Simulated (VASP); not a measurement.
Data:

```
CELL_PARAMETERS angstrom
      1.78137    -3.08541     0.00000
      1.78137     3.08541     0.00000
      0.00000     0.00000     5.62692
ATOMIC_POSITIONS crystal
  Gd 0.33333 0.66667 0.25000
  Gd 0.66667 0.33333 0.75000
```

The numbers are results of PBEsol GGA, VASP's PBE PAW potentials (set 64) (plane waves; VASP 6.6.1), not measurements. Numerical set-up: 480 eV cut-off, 12×12×6 Γ-centred mesh, first-order Methfessel-Paxton smearing of 0.10 eV, potentials Gd_3.

The 4f electrons are frozen in the core of the lanthanide potential, so the 4f levels and their magnetism are missing. Energy and stress use the plane-wave basis of the starting cell.

### Question
The ions, cell shape and volume at an external pressure of 30.0 GPa are relaxed. Predict the relaxed structure.

### Answer

```
CELL_PARAMETERS angstrom
      1.53354    -2.65617     0.00000
      1.53354     2.65617     0.00000
      0.00000     0.00000     5.08854
ATOMIC_POSITIONS crystal
  Gd 0.33333 0.66667 0.25000
  Gd 0.66667 0.33333 0.75000
```
Space group P6_3/mmc (194), at a tolerance of 0.03 Å.

### Question
How do energy and volume change from the first to the last step?

### Answer
The energy (σ→0) changes by +716.3 meV/atom and the volume by -33.0 %, in 9 ionic steps.

The compound is Gd in the hcp structure. This run relaxes it under an external pressure of 30 GPa, where real Gd has already left hcp for other close-packed stackings. Symmetry was kept, so distortions that lower it aren't found.
